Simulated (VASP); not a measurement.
Level of theory: PBE GGA, VASP's PBE PAW potentials (set 64) (plane waves; VASP 6.6.1).

VASP ran on this input.

**POSCAR**
```
Mn3Sn
1.0
  5.5654066975   0.0000000000   0.0000000000
 -2.7827033487   4.8197839233   0.0000000000
  0.0000000000   0.0000000000   4.4876575574
Mn Sn
6 2
Cart
  2.7827033491   3.2585532699   3.3657431681
 -0.0000000003   1.5612306534   1.1219143894
 -1.4306380377   4.0391685968   1.1219143894
  4.2133413865   0.7806153265   3.3657431681
  1.3520653116   0.7806153265   3.3657431681
  1.4306380372   4.0391685968   1.1219143894
  2.7827061315   1.6065930345   1.1219143894
 -0.0000027827   3.2131908888   3.3657431681
```

KPOINTS:
```
Automatic mesh
0
Gamma
6 6 6
0 0 0
```

### INCAR
```
LREAL=.FALSE.   # projection in real space or not
ISIF=3
EDIFFG=-0.02   # ionic stop
SYSTEM=Mn3Sn
ALGO=Normal
GGA=PE   # PBE
LASPH=.TRUE.
ISMEAR=1   # Methfessel-Paxton
SIGMA=0.1
PREC=Accurate
ENCUT=400
NELM=100   # most electronic steps
EDIFF=1E-6
NSW=60
IBRION=2
ISPIN=2   # spin-polarised
LCHARG=.FALSE.
LWAVE=.FALSE.
LMAXMIX=4   # l cut-off of mixed one-centre charges
LORBIT=10
```

POTCAR, in this order: Mn_pv Sn_d (PBE.64 set). Program: vasp_std. The INCAR's line for the spin-polarised start is left out here.

The run wrote:

OUTCAR:
```
 ion  position               nearest neighbor table
   1  0.838  0.676  0.750-   4 2.70   5 2.70   3 2.73   3 2.73   6 2.73   6 2.73   8 2.78   8 2.78
                             7 2.79   7 2.79   4 2.86   5 2.86
   2  0.162  0.324  0.250-   3 2.70   6 2.70   4 2.73   4 2.73   5 2.73   5 2.73   7 2.78   7 2.78
                             8 2.79   8 2.79   3 2.86   6 2.86
   3  0.162  0.838  0.250-   6 2.70   2 2.70   1 2.73   1 2.73   5 2.73   5 2.73   7 2.78   7 2.78
                             8 2.79   8 2.79   6 2.86   2 2.86
   4  0.838  0.162  0.750-   5 2.70   1 2.70   2 2.73   2 2.73   6 2.73   6 2.73   8 2.78   8 2.78
                             7 2.79   7 2.79   5 2.86   1 2.86
   5  0.324  0.162  0.750-   4 2.70   1 2.70   2 2.73   2 2.73   3 2.73   3 2.73   8 2.78   8 2.78
                             7 2.79   7 2.79   4 2.86   1 2.86
   6  0.676  0.838  0.250-   3 2.70   2 2.70   1 2.73   1 2.73   4 2.73   4 2.73   7 2.78   7 2.78
                             8 2.79   8 2.79   3 2.86   2 2.86
   7  0.667  0.333  0.250-   2 2.78   6 2.78   3 2.78   3 2.78   2 2.78   6 2.78   4 2.79   4 2.79
                             5 2.79   5 2.79   1 2.79   1 2.79
   8  0.333  0.667  0.750-   1 2.78   5 2.78   4 2.78   4 2.78   1 2.78   5 2.78   3 2.79   3 2.79
                             6 2.79   6 2.79   2 2.79   2 2.79
  LATTYP: Found a hexagonal cell.
 ALAT       =     5.5654066975
 C/A-ratio  =     0.8063485386
 Subroutine PRICEL returns:
 Original cell was already a primitive cell.
 Subroutine GETGRP returns: Found 24 space group operations
The static configuration has the point symmetry D_3d.
 The point group associated with its full space group is D_6h.
The dynamic configuration has the point symmetry D_3d.
The overall configuration has the point symmetry D_3d.
 Subroutine INISYM returns: Found 24 space group operations
 Subroutine IBZKPT returns following result:
 Found     28 irreducible k-points:

 Following reciprocal coordinates:
            Coordinates               Weight
  0.000000  0.000000  0.000000      1.000000
  0.166667 -0.000000  0.000000      6.000000
  0.333333 -0.000000  0.000000      6.000000
  0.500000 -0.000000  0.000000      3.000000
  0.166667  0.166667  0.000000      6.000000
  0.333333  0.166667  0.000000     12.000000
  0.333333  0.333333  0.000000      2.000000
...
```

### OSZICAR
```
       N       E                     dE             d eps       ncg     rms          rms(c)
DAV:   1     0.129958246110E+04    0.12996E+04   -0.47760E+04  8328   0.194E+03
DAV:   2     0.104816806857E+03   -0.11948E+04   -0.11487E+04  8064   0.596E+02
DAV:   3    -0.572467545766E+02   -0.16206E+03   -0.15017E+03  8256   0.202E+02
DAV:   4    -0.658090598038E+02   -0.85623E+01   -0.84443E+01  9024   0.501E+01
DAV:   5    -0.660243409343E+02   -0.21528E+00   -0.21520E+00  9272   0.874E+00    0.271E+01
DAV:   6    -0.618250597783E+02    0.41993E+01   -0.66650E+01  8552   0.468E+01    0.198E+01
DAV:   7    -0.600314310850E+02    0.17936E+01   -0.11524E+01  8592   0.217E+01    0.635E+00
DAV:   8    -0.600107073514E+02    0.20724E-01   -0.43683E-01  9008   0.266E+00    0.285E+00
DAV:   9    -0.600018068472E+02    0.89005E-02   -0.12367E-01  8856   0.170E+00    0.224E+00
DAV:  10    -0.600278302694E+02   -0.26023E-01   -0.19571E-02  8456   0.835E-01    0.241E+00
DAV:  11    -0.600100271388E+02    0.17803E-01   -0.47895E-03  8568   0.403E-01    0.220E+00
DAV:  12    -0.599148536189E+02    0.95174E-01   -0.10413E-01  9032   0.156E+00    0.251E+00
DAV:  13    -0.597589841764E+02    0.15587E+00   -0.14133E-01  9496   0.172E+00    0.367E+00
DAV:  14    -0.599023748119E+02   -0.14339E+00   -0.12685E-01  8624   0.195E+00    0.272E+00
DAV:  15    -0.599485841591E+02   -0.46209E-01   -0.11489E-01  9352   0.159E+00    0.191E+00
DAV:  16    -0.600755012243E+02   -0.12692E+00   -0.33545E-01  8864   0.270E+00    0.232E+00
DAV:  17    -0.600917819282E+02   -0.16281E-01   -0.24178E-02  9472   0.756E-01    0.217E+00
DAV:  18    -0.601002550949E+02   -0.84732E-02   -0.13619E-02  9216   0.596E-01    0.199E+00
DAV:  19    -0.601367879888E+02   -0.36533E-01   -0.53594E-02  8744   0.128E+00    0.212E+00
DAV:  20    -0.601475511791E+02   -0.10763E-01   -0.10700E-01  8720   0.170E+00    0.168E+00
DAV:  21    -0.601707193490E+02   -0.23168E-01   -0.23837E-02  8408   0.877E-01    0.913E-01
DAV:  22    -0.601709192909E+02   -0.19994E-03   -0.45857E-03  8600   0.408E-01    0.715E-01
DAV:  23    -0.601649044391E+02    0.60149E-02   -0.40884E-03  9416   0.309E-01    0.997E-01
DAV:  24    -0.601686493918E+02   -0.37450E-02   -0.81325E-04  8568   0.170E-01    0.728E-01
DAV:  25    -0.601717245428E+02   -0.30752E-02   -0.11484E-03  9440   0.154E-01    0.404E-01
DAV:  26    -0.601727435151E+02   -0.10190E-02   -0.57702E-04  9848   0.102E-01    0.192E-01
DAV:  27    -0.601728816657E+02   -0.13815E-03   -0.57594E-05  8520   0.324E-02    0.144E-01
DAV:  28    -0.601729591512E+02   -0.77486E-04   -0.28795E-05  9496   0.309E-02    0.103E-01
DAV:  29    -0.601730112722E+02   -0.52121E-04   -0.78483E-05  8864   0.418E-02    0.135E-02
DAV:  30    -0.601730195519E+02   -0.82797E-05   -0.53866E-06  6856   0.137E-02    0.728E-03
DAV:  31    -0.601730218905E+02   -0.23386E-05   -0.45092E-07  4344   0.434E-03    0.990E-03
DAV:  32    -0.601730214683E+02    0.42227E-06   -0.37361E-07  4128   0.401E-03
   1 F= -.60173021E+02 E0= -.60174811E+02  d E =-.601730E+02  mag=    17.9801
       N       E                     dE             d eps       ncg     rms          rms(c)
DAV:   1    -0.602206706449E+02   -0.47649E-01   -0.18046E+00  9096   0.172E+01    0.243E+00
DAV:   2    -0.601875408328E+02    0.33130E-01   -0.59401E-01  8600   0.523E+00    0.150E+00
DAV:   3    -0.601799103553E+02    0.76305E-02   -0.45133E-02  8792   0.157E+00    0.614E-01
DAV:   4    -0.601774678050E+02    0.24426E-02   -0.51785E-03 10368   0.406E-01    0.279E-01
DAV:   5    -0.601767739121E+02    0.69389E-03   -0.15795E-03  9896   0.273E-01    0.802E-02
DAV:   6    -0.601767232148E+02    0.50697E-04   -0.51817E-04  8368   0.155E-01    0.463E-02
DAV:   7    -0.601767157639E+02    0.74509E-05   -0.31215E-05  9792   0.331E-02    0.139E-02
DAV:   8    -0.601767155482E+02    0.21570E-06   -0.34536E-06  7080   0.123E-02
   2 F= -.60176716E+02 E0= -.60178420E+02  d E =-.369408E-02  mag=    17.9149
       N       E                     dE             d eps       ncg     rms          rms(c)
DAV:   1    -0.601779872406E+02   -0.12715E-02   -0.48648E-02  9040   0.282E+00    0.396E-01
DAV:   2    -0.601771054145E+02    0.88183E-03   -0.15934E-02  8592   0.864E-01    0.240E-01
DAV:   3    -0.601768931757E+02    0.21224E-03   -0.12046E-03  8816   0.258E-01    0.101E-01
DAV:   4    -0.601768261184E+02    0.67057E-04   -0.13700E-04 10392   0.668E-02    0.452E-02
DAV:   5    -0.601768075007E+02    0.18618E-04   -0.43521E-05  9952   0.456E-02    0.133E-02
DAV:   6    -0.601768059044E+02    0.15963E-05   -0.13332E-05  8280   0.251E-02    0.729E-03
DAV:   7    -0.601768056137E+02    0.29073E-06   -0.60585E-07  4400   0.515E-03
   3 F= -.60176806E+02 E0= -.60178471E+02  d E =-.378415E-02  mag=    17.9012
       N       E                     dE             d eps       ncg     rms          rms(c)
DAV:   1    -0.601694897471E+02    0.73162E-02   -0.10233E+00 10368   0.163E+01    0.132E+00
DAV:   2    -0.601797894412E+02   -0.10300E-01   -0.32557E-01  8560   0.352E+00    0.561E-01
DAV:   3    -0.601791774796E+02    0.61196E-03   -0.13380E-02  8928   0.864E-01    0.283E-01
DAV:   4    -0.601784736791E+02    0.70380E-03   -0.19062E-03 10480   0.281E-01    0.183E-01
DAV:   5    -0.601783709245E+02    0.10275E-03   -0.26727E-04 10784   0.103E-01    0.475E-02
DAV:   6    -0.601783605912E+02    0.10333E-04   -0.52900E-05  8488   0.547E-02    0.233E-02
DAV:   7    -0.601783596517E+02    0.93953E-06   -0.71447E-06  8512   0.184E-02
   4 F= -.60178360E+02 E0= -.60180027E+02  d E =-.155404E-02  mag=    17.9068
```

File OUTCAR:
```
------------------------ aborting loop because EDIFF is reached ----------------------------------------
  FORCE on cell =-STRESS in cart. coord.  units (eV):
  Direction    XX          YY          ZZ          XY          YZ          ZX
  --------------------------------------------------------------------------------------
  Total       -0.0339016     -0.0339016      0.0694566     -0.0000000      0.0000000      0.0000000
  in kB       -0.4528393     -0.4528394      0.9277638     -0.0000000      0.0000000      0.0000000
  external PRESSURE =       0.0073617 kB  Pullay stress =       0.0000000 kB
  volume of cell :      119.95
      direct lattice vectors                 reciprocal lattice vectors
     5.572341785  0.000000000  0.000000000     0.179457765  0.103609981  0.000000000
    -2.786170892  4.825789886  0.000000000    -0.000000000  0.207219963  0.000000000
    -0.000000000 -0.000000000  4.460471273    -0.000000000 -0.000000000  0.224191557
 POSITION                                       TOTAL-FORCE (eV/Angst)
 -----------------------------------------------------------------------------------
      2.78617      3.27266      3.34535         0.000000      0.013804      0.000000
     -0.00000      1.55313      1.11512        -0.000000     -0.013804     -0.000000
     -1.44112      4.04922      1.11512        -0.011955      0.006902     -0.000000
      4.22729      0.77657      3.34535         0.011955     -0.006902      0.000000
      1.34505      0.77657      3.34535        -0.011955     -0.006902     -0.000000
      1.44112      4.04922      1.11512         0.011955      0.006902      0.000000
      2.78617      1.60860      1.11512        -0.000000     -0.000000     -0.000000
     -0.00000      3.21719      3.34535         0.000000      0.000000     -0.000000
 -----------------------------------------------------------------------------------
    total drift:                                0.000825     -0.000476      0.001501
  FREE ENERGIE OF THE ION-ELECTRON SYSTEM (eV)
  ---------------------------------------------------
  free  energy   TOTEN  =       -60.1783596517 eV

  energy  without entropy=      -60.1833607004  energy(sigma->0) =      -60.18002667

 total charge

# of ion       s       p       d       tot
------------------------------------------
    1        0.309   6.248   5.085  11.642
    2        0.309   6.248   5.085  11.642
    3        0.309   6.248   5.085  11.642
    4        0.309   6.248   5.085  11.642
    5        0.309   6.248   5.085  11.642
    6        0.309   6.248   5.085  11.642
    7        1.087   1.363  10.064  12.514
    8        1.087   1.363  10.064  12.514
--------------------------------------------------
tot          4.028  40.211  50.638  94.878

 magnetization (x)

# of ion       s       p       d       tot
------------------------------------------
    1        0.003   0.014   2.946   2.963
    2        0.003   0.014   2.946   2.963
    3        0.003   0.014   2.946   2.963
    4        0.003   0.014   2.946   2.963
    5        0.003   0.014   2.946   2.963
    6        0.003   0.014   2.946   2.963
    7       -0.031  -0.172   0.017  -0.186
    8       -0.031  -0.172   0.017  -0.186
--------------------------------------------------
tot         -0.044  -0.260  17.710  17.406

 reached required accuracy - stopping structural energy minimisation
```
(Selected blocks of OUTCAR.)

File CONTCAR:
```
Mn3Sn
   1.00000000000000
     5.5723417847483336    0.0000000000000717    0.0000000000000000
    -2.7861708923240420    4.8257898863061159    0.0000000000000000
    -0.0000000000000000   -0.0000000000000000    4.4604712729189702
  Mn              Sn
     6     2
Direct
     0.8390801250349407    0.6781602499698793    0.7500000000000000
     0.1609198749650594    0.3218397500301206    0.2500000000000000
     0.1609198749650945    0.8390801250349407    0.2500000000000000
     0.8390801250349055    0.1609198749650594    0.7500000000000000
     0.3218397500301557    0.1609198749650594    0.7500000000000000
     0.6781602499698443    0.8390801250349407    0.2500000000000000
     0.6666669999999968    0.3333330000000032    0.2500000000000000
     0.3333330000000032    0.6666669999999968    0.7500000000000000
```

The run has a spin-polarised start. The Mn moments ended parallel. Other spin orders were not tried in this run. Real Mn3Sn is a non-collinear antiferromagnet with triangular order, so the moment and cell here belong to a ferromagnetic model state, not to the known magnetic order.

The structure comes from a computed database's Mn3Sn entry (P6_3/mmc); how it stands against other phases isn't given here. This run relaxes it. Symmetry was kept, so distortions that lower it aren't found. The start is the result of an earlier pass.
